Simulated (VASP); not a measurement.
# BeAg (Pm-3m) in VASP: a series of runs

The runs below take BeAg through single point, with PBEsol.

All numbers are computed with VASP 6.6.1; they aren't measurements. Logs are shortened: lines on timing, memory, paths and dates and some standing lists are left out, and cuts for length are marked.

## 1. The cell of the first run

The structure is cubic, space group Pm-3m (No. 221). The conventional cell has a = 2.895 Å, b = 2.895 Å, c = 2.895 Å, α = 90.00°, β = 90.00°, γ = 90.00°. Within 3.3 Å of Be (site symmetry m-3m) lie 8 Ag at 2.51 Å and 6 Be at 2.89 Å. Ag (site symmetry m-3m) has 8 Be at 2.51 Å and 6 Ag at 2.89 Å within 3.3 Å.

## 2. Single point, PBEsol

File INCAR:

```
SYSTEM = BeAg
  PREC = Accurate
  ENCUT = 600
  EDIFF = 1E-6
  ISMEAR = 1
  SIGMA = 0.05
  LREAL = .FALSE.
  LASPH = .TRUE.
  NELM = 120
  ALGO = Normal
  ISIF = 2
  LWAVE = .FALSE.
  LCHARG = .FALSE.
  GGA = PS
  NBANDS = 14
  GGA_COMPAT = .FALSE.
```

File KPOINTS:

```
regular mesh
0
G
  16 16 16
  0 0 0
```

File POSCAR:

```
BeAg
1.0
    2.8949922187      0.0000000000      0.0000000000
    0.0000000000      2.8949922187      0.0000000000
    0.0000000000      0.0000000000      2.8949922187
Be Ag
1 1
Direct
    0.0000000000      0.0000000000      0.0000000000
    0.5000000000      0.5000000000      0.5000000000
```

Potentials or basis: VASP PAW PBE potentials, release 64 (Be, Ag).

Started as:

```sh
> cat potpaw_PBE.64/Be/POTCAR potpaw_PBE.64/Ag/POTCAR > POTCAR
> mpirun -np 1 vasp_std > vasp.out
```

OUTCAR:

```text
SYSTEM = BeAg
   PREC = Accurate
   ENCUT = 600
   EDIFF = 1E-6
   ISMEAR = 1
   LREAL = .FALSE.
   LASPH = .TRUE.
   NELM = 120
   ISIF = 2
   GGA = PS

 ion  position               nearest neighbor table
   1  0.000  0.000  0.000-   2 2.51   2 2.51   2 2.51   2 2.51   2 2.51   2 2.51   2 2.51   2 2.51

   2  0.500  0.500  0.500-   1 2.51   1 2.51   1 2.51   1 2.51   1 2.51   1 2.51   1 2.51   1 2.51

  LATTYP: Found a simple cubic cell.
 ALAT       =     2.8949922187

  Lattice vectors:

 A1 = (   2.8949922187,   0.0000000000,   0.0000000000)
 A2 = (   0.0000000000,   2.8949922187,   0.0000000000)
 A3 = (   0.0000000000,   0.0000000000,   2.8949922187)

Analysis of symmetry for initial positions (statically):
=====================================================================
 Subroutine PRICEL returns:
 Original cell was already a primitive cell.

 Routine SETGRP: Setting up the symmetry group for a
 simple cubic supercell.

 Subroutine GETGRP returns: Found 48 space group operations
 (whereof 48 operations were pure point group operations)
 out of a pool of 48 trial point group operations.

The static configuration has the point symmetry O_h .

Analysis of symmetry for dynamics (positions and initial velocities):
=====================================================================
 Subroutine PRICEL returns:
 Original cell was already a primitive cell.

 Routine SETGRP: Setting up the symmetry group for a
 simple cubic supercell.

 Subroutine GETGRP returns: Found 48 space group operations
 (whereof 48 operations were pure point group operations)
 out of a pool of 48 trial point group operations.

The dynamic configuration has the point symmetry O_h .

 Subroutine INISYM returns: Found 48 space group operations
 (whereof 48 operations are pure point group operations),
 and found     1 'primitive' translations

----------------------------------------------------------------------------------------

                                     Primitive cell

  volume of cell :      24.2629

  direct lattice vectors                    reciprocal lattice vectors
     2.894992219  0.000000000  0.000000000     0.345424072  0.000000000  0.000000000
     0.000000000  2.894992219  0.000000000     0.000000000  0.345424072  0.000000000
     0.000000000  0.000000000  2.894992219     0.000000000  0.000000000  0.345424072

  length of vectors
     2.894992219  2.894992219  2.894992219     0.345424072  0.345424072  0.345424072

  position of ions in fractional coordinates (direct lattice)
     0.000000000  0.000000000  0.000000000
     0.500000000  0.500000000  0.500000000

  ion indices of the primitive-cell ions
   primitive index   ion index
                 1           1
                 2           2

----------------------------------------------------------------------------------------

 KPOINTS: regular mesh

Automatic generation of k-mesh.
 Grid dimensions read from file:
 generate k-points for:   16   16   16

 Generating k-lattice:

  Cartesian coordinates                     Fractional coordinates (reciprocal lattice)
     0.021589004  0.000000000  0.000000000     0.062500000  0.000000000  0.000000000
     0.000000000  0.021589004  0.000000000     0.000000000  0.062500000  0.000000000
     0.000000000  0.000000000  0.021589004     0.000000000  0.000000000  0.062500000

  Length of vectors
     0.021589004  0.021589004  0.021589004

  Shift w.r.t. Gamma in fractional coordinates (k-lattice)
     0.000000000  0.000000000  0.000000000

 Subroutine IBZKPT returns following result:
 ===========================================

 Found    165 irreducible k-points:

 Following reciprocal coordinates:
            Coordinates               Weight
  0.000000  0.000000  0.000000      1.000000
  0.062500  0.000000  0.000000      6.000000
  0.125000  0.000000  0.000000      6.000000
  0.187500  0.000000  0.000000      6.000000
  0.250000  0.000000  0.000000      6.000000
  0.312500  0.000000  0.000000      6.000000
[... 16 lines left out ...]
  0.437500  0.125000  0.000000     24.000000
  0.500000  0.125000  0.000000     12.000000
 [... further k-points ...]
   k-points           NKPTS =    165   k-points in BZ     NKDIM =    165   number of bands    NBANDS=     14
   number of dos      NEDOS =    301   number of ions     NIONS =      2
   total plane-waves  NPLWV =  13824
   dimension x,y,z NGX =    24 NGY =   24 NGZ =   24
   dimension x,y,z NGXF=    48 NGYF=   48 NGZF=   48
   ions per type =               1   1
   NGX,Y,Z   is equivalent  to a cutoff of  13.78, 13.78, 13.78 a.u.
   NGXF,Y,Z  is equivalent  to a cutoff of  27.56, 27.56, 27.56 a.u.
 SYSTEM =  BeAg
   PREC   = accura    normal or accurate (medium, high low for compatibility)
   ISTART =      0    job   : 0-new  1-cont  2-samecut
   ICHARG =      2    charge: 1-file 2-atom 10-const
   ISPIN  =      1    spin polarized calculation?
   LNONCOLLINEAR =      F non collinear calculations
   LSORBIT =      F    spin-orbit coupling
   LASPH  =      T    aspherical Exc in radial PAW
   ENCUT  =  600.0 eV  44.10 Ry    6.64 a.u.   5.78  5.78  5.78*2*pi/ulx,y,z
   NELM   =    120;   NELMIN=  2; NELMDL= -5     # of ELM steps
   EDIFF  = 0.1E-05   stopping-criterion for ELM
   LREAL  =      F    real-space projection
   EDIFFG = 0.1E-04   stopping-criterion for IOM
   NSW    =      0    number of steps for IOM
   IBRION =     -1    ionic relax: 0-MD 1-quasi-New 2-CG
   NFREE  =      0    steps in history (QN), initial steepest desc. (CG)
   ISIF   =      2    stress and relaxation
   ISYM   =      2    0-nonsym 1-usesym 2-fastsym
   POTIM  = 0.5000    time-step for ionic-motion
   TEBEG  =    0.0;   TEEND  =   0.0 temperature during run
   PSTRESS=    0.0 pullay stress
   NELECT =      13.0000    total number of electrons
   NUPDOWN=      -1.0000    fix difference up-down
   EMIN   =  10.00;   EMAX   =-10.00  energy-range for DOS
   EFERMI =   0.00;   METHOD = LEGACY
   ISMEAR =     1;   SIGMA  =   0.05  broadening in eV -4-tet -1-fermi 0-gaus
   EFERMI_NEDOS =   21; number of points for ismear=-14 and -15
   IALGO  =     38    algorithm
   IMIX   =      4    mixing-type and parameters
     AMIX     =   0.40;   BMIX     =  1.00
     AMIX_MAG =   1.60;   BMIX_MAG =  1.00
  volume/ion in A,a.u.               =      12.13        81.87
  Fermi-wavevector in a.u.,A,eV,Ry     =   1.329664  2.512700 24.055184  1.768006
  Thomas-Fermi vector in A             =   2.458809
   LORBIT       =      0    0 simple, 1 ext, 2 COOP (PROOUT), +10 PAW based schemes
   GGA     = PS    functional components
   LHFCALC =     F    Hartree Fock is set to
   AEXX    =    0.0000 exact exchange contribution
   IVDW    =     0    specifies the selected vdW correction
   LEPSILON=     F    determine dielectric tensor
   LRPA    =     F    only Hartree local field effects (RPA)
 non-spin polarized calculation
 Methfessel and Paxton  Order N= 1 SIGMA  =   0.05
  energy-cutoff  :      600.00
  volume of cell :       24.26
 maximum number of plane-waves:       840
 NGX is ok and might be reduce to    24
   NGX = 11   NGY = 11   NGZ = 11

 number of electron      12.9999997 magnetization

 Free energy of the ion-electron system (eV)
  ---------------------------------------------------
  ext. energy  EPLUGINS =         0.00000000
  ---------------------------------------------------
  free energy    TOTEN  =        -7.12079333 eV

  energy without entropy =       -7.12069508  energy(sigma->0) =       -7.12076058

 E-fermi :   8.8514     XC(G=0): -12.0417

 val. band max:        8.8483665700   @ k =   0.3125   0.0625   0.0625
 cond. band min:       8.8744921059   @ k =   0.3125   0.3125   0.0000
 fundamental gap:      0.0261255359
 Fermi energy:         8.8513645185

 k-point     1 :       0.0000    0.0000    0.0000
  band No.  band energies     occupation
      1      -1.0075      2.00000
      2       1.9680      2.00000
      3       1.9680      2.00000
      4       4.2090      2.00000
      5       4.2090      2.00000
      6       4.2090      2.00000
      7      13.4608      0.00000
      8      13.4608      0.00000
      9      13.4608      0.00000
     10      21.2067      0.00000
     11      21.2067      0.00000
     12      23.0429      0.00000
     13      31.2105      0.00000
     14      31.2153      0.00000

 k-point     2 :       0.0625    0.0000    0.0000
  band No.  band energies     occupation
      1      -0.9375      2.00000
      2       1.9796      2.00000
      3       2.0023      2.00000
      4       4.1644      2.00000
      5       4.1644      2.00000
      6       4.2125      2.00000
      7      13.1061      0.00000
      8      13.5735      0.00000
      9      13.5735      0.00000
     10      21.1542      0.00000
     11      21.5200      0.00000
     12      23.1237      0.00000
     13      30.5708      0.00000
     14      30.5709      0.00000

 k-point     3 :       0.1250    0.0000    0.0000
  band No.  band energies     occupation
      1      -0.7326      2.00000
      2       2.0129      2.00000
      3       2.1042      2.00000
      4       4.0409      2.00000
      5       4.0409      2.00000
      6       4.2223      2.00000
      7      12.2192      0.00000
      8      13.9009      0.00000
      9      13.9009      0.00000
     10      21.0033      0.00000
     11      22.0697      0.00000
     12      23.5460      0.00000
     13      29.1471      0.00000
     14      29.1471      0.00000
[... 324 lines left out ...]
 k-point    23 :       0.4375    0.1250    0.0000
  band No.  band energies     occupation
      1       1.4110      2.00000
      2       2.4016      2.00000
      3       2.5873      2.00000
      4       3.2855      2.00000
      5       4.1734      2.00000
      6       4.2192      2.00000
      7       6.9530      2.00000
      8      15.8432      0.00000
      9      17.3086      0.00000
     10      19.2580      0.00000
     11      21.3745      0.00000
     12      22.7552      0.00000
     13      23.6553      0.00000
     14      25.0741      0.00000

 k-point    24 :       0.5000    0.1250    0.0000
  band No.  band energies     occupation
      1       1.5256      2.00000
      2       2.4373      2.00000
      3       2.5152      2.00000
      4       3.2538      2.00000
      5       4.1781      2.00000
      6       4.4843      2.00000
      7       6.5392      2.00000
      8      16.1361      0.00000
      9      17.5446      0.00000
     10      18.9503      0.00000
     11      21.2816      0.00000
     12      22.4287      0.00000
     13      23.6635      0.00000
     14      24.9175      0.00000

 [... further k-points ...]
[... 5 lines left out ...]
  --------------------------------------------------------------------------------------
  -------------------------------------------------------------------------------------
  Total        0.3003601      0.3003601      0.3003601     -0.0000000     -0.0000000      0.0000000
  in kB       19.8340153     19.8340153     19.8340153     -0.0000000     -0.0000000      0.0000000
  external PRESSURE =      19.8340153 kB  Pullay stress =       0.0000000 kB

 VOLUME and BASIS-vectors are now :
 -----------------------------------------------------------------------------
  energy-cutoff  :      600.00
  volume of cell :       24.26
      direct lattice vectors                 reciprocal lattice vectors
     2.894992219  0.000000000  0.000000000     0.345424072  0.000000000  0.000000000
     0.000000000  2.894992219  0.000000000     0.000000000  0.345424072  0.000000000
     0.000000000  0.000000000  2.894992219     0.000000000  0.000000000  0.345424072

 POSITION                                       TOTAL-FORCE (eV/Angst)
 -----------------------------------------------------------------------------------
      0.00000      0.00000      0.00000         0.000000      0.000000      0.000000
      1.44750      1.44750      1.44750         0.000000      0.000000      0.000000
 -----------------------------------------------------------------------------------
    total drift:                                0.000000     -0.000000     -0.000000

  FREE ENERGIE OF THE ION-ELECTRON SYSTEM (eV)
  ---------------------------------------------------
  free  energy   TOTEN  =        -7.1207933345 eV

  energy  without entropy=       -7.1206950835  energy(sigma->0) =       -7.12076058
```

It took 48 s on 1 thread of Intel Xeon 8259CL, shared host; peak memory 0.19 GiB.

Results:

* Free energy: -7.1208 eV
* Pressure: 2.0 GPa
* Band gap on the k mesh: zero (an odd number of electrons rules out a gap without spin polarisation)

Levels at points of the mesh, in eV from the Fermi level:
| k point | band 5 | band 6 | band 7 | band 8 | band 9 | band 10 |
| --- | --- | --- | --- | --- | --- | --- |
| (0.00, 0.00, 0.00) | -4.64 | -4.64 | 4.61 | 4.61 | 4.61 | 12.36 |
| (0.50, 0.00, 0.00) | -5.14 | -4.55 | -2.33 | 8.78 | 8.78 | 10.92 |
| (0.50, 0.50, 0.00) | -3.87 | -2.35 | -2.35 | 3.08 | 3.75 | 8.14 |
| (0.50, 0.50, 0.50) | -3.82 | 4.01 | 4.24 | 4.24 | 4.24 | 4.71 |

Caveat: the PAW data sets were made with another functional, which shifts forces and pressure a little.

(Part 1 of 2 ends here.)

The gap in the log of VASP goes by the Fermi energy; the results here count the filled bands.